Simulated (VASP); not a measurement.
All values below come from PBE GGA with D3 dispersion (zero damping), VASP's PBE PAW potentials (set 64) (plane waves; VASP).

VASP input:

File KPOINTS:
```
k-points along high-symmetry lines
10
Line-mode
Reciprocal
  0.000000   0.000000   0.000000 ! GAMMA
  0.500000  -0.000000   0.000000 ! M

  0.500000  -0.000000   0.000000 ! M
  0.333333   0.333333   0.000000 ! K

  0.333333   0.333333   0.000000 ! K
  0.000000   0.000000   0.000000 ! GAMMA

  0.000000   0.000000   0.000000 ! GAMMA
  0.000000   0.000000   0.500000 ! A

  0.000000   0.000000   0.500000 ! A
  0.500000  -0.000000   0.500000 ! L

  0.500000  -0.000000   0.500000 ! L
  0.333333   0.333333   0.500000 ! H

  0.333333   0.333333   0.500000 ! H
  0.000000   0.000000   0.500000 ! A

  0.500000  -0.000000   0.500000 ! L
  0.500000  -0.000000   0.000000 ! M

  0.333333   0.333333   0.500000 ! H
  0.333333   0.333333   0.000000 ! K
```

### INCAR
```
SYSTEM  =  Mg3Sb2
PREC  =  Accurate; ENCUT  =  520; LREAL  =  .FALSE.
LASPH  =  .TRUE.; ICHARG  =  11
EDIFF  =  1E-7; NELM  =  100; ALGO  =  Normal
LMAXMIX  =  4
ISMEAR  =  0; SIGMA  =  0.05
GGA  =  PE; IVDW  =  11
LWAVE  =  .FALSE.; LCHARG  =  .FALSE.; LORBIT  =  11
```

POSCAR:
```
Mg3Sb2
1
    2.2757999778    -3.9418013473     0.0000000000
    2.2757999778     3.9418013473    -0.0000000000
    0.0000000000     0.0000000000     7.2010422002
Mg Sb
3 2
Direct
  0.0000000000   0.0000000000   1.0000000000
  0.3333330000   0.6666670000   0.6324100700
  0.6666670000   0.3333330000   0.3675899300
  0.3333330000   0.6666670000   0.2253439160
  0.6666670000   0.3333330000   0.7746560840
```

POTCAR, in this order: Mg Sb (PBE.64 set). Program: vasp_std. Read from the step before: CHGCAR.

Output

**OSZICAR**
```
       N       E                     dE             d eps       ncg     rms          rms(c)
DAV:   1     0.483071045981E+02    0.48307E+02   -0.52273E+03  2160   0.101E+03
DAV:   2    -0.962823113500E+01   -0.57935E+02   -0.53810E+02  2596   0.138E+02
DAV:   3    -0.135047002839E+02   -0.38765E+01   -0.35586E+01  2820   0.357E+01
DAV:   4    -0.135971820054E+02   -0.92482E-01   -0.91897E-01  2548   0.533E+00
DAV:   5    -0.135984546319E+02   -0.12726E-02   -0.12724E-02  2560   0.807E-01
DAV:   6    -0.135984849836E+02   -0.30352E-04   -0.30351E-04  2564   0.117E-01
DAV:   7    -0.135984860179E+02   -0.10343E-05   -0.10341E-05  2588   0.209E-02
DAV:   8    -0.135984860576E+02   -0.39660E-07   -0.39805E-07  2476   0.366E-03
   1 F= -.14867456E+02 E0= -.14867446E+02  d E =-.200811E-04
```

### OUTCAR
```
 val. band max:        4.6090055591   @ k =   0.0000   0.0000   0.0000

 cond. band min:       4.8244953530   @ k =   0.3333   0.3333   0.0000



 k-point     1 :       0.0000    0.0000    0.0000
  band No.  band energies     occupation
      1      -5.7890      2.00000
      2      -4.5031      2.00000
      3      -0.4015      2.00000
      4       3.4784      2.00000
      5       3.4784      2.00000
      6       4.1954      2.00000
      7       4.1954      2.00000
      8       4.6090      1.99752
      9       5.7666      0.00000
     10       5.8344      0.00000
     11       7.6406      0.00000
     12       7.6406      0.00000

 k-point     2 :       0.0556    0.0000    0.0000
  band No.  band energies     occupation
      1      -5.7671      2.00000
      2      -4.4899      2.00000
      3      -0.3745      2.00000
      4       3.2326      2.00000
      5       3.4066      2.00000
      6       3.9490      2.00000
      7       4.2042      2.00000
      8       4.5801      1.99988
      9       6.0209      0.00000
     10       6.0514      0.00000
     11       7.4560      0.00000
     12       7.6889      0.00000

 k-point     3 :       0.1111    0.0000    0.0000
  band No.  band energies     occupation
      1      -5.7020      2.00000
      2      -4.4517      2.00000
      3      -0.2937      2.00000
      4       2.6887      2.00000
      5       3.2330      2.00000
      6       3.4495      2.00000
      7       4.1988      2.00000
      8       4.4883      2.00000
      9       6.3936      0.00000
     10       6.4867      0.00000
     11       7.2494      0.00000
     12       7.8263      0.00000

 k-point     4 :       0.1667    0.0000    0.0000
  band No.  band energies     occupation
      1      -5.5960      2.00000
      2      -4.3932      2.00000
      3      -0.1605      2.00000
      4       2.0684      2.00000
      5       2.8987      2.00000
      6       3.0210      2.00000
      7       4.1475      2.00000
...
```

The density is held fixed in this step, so its total energy and stress have no physical meaning. Unless said otherwise, spin-orbit coupling is left out, though it shifts the bands of the heavy elements here.

The compound is Mg3Sb2 in the a-la2o3 structure. It was relaxed first.
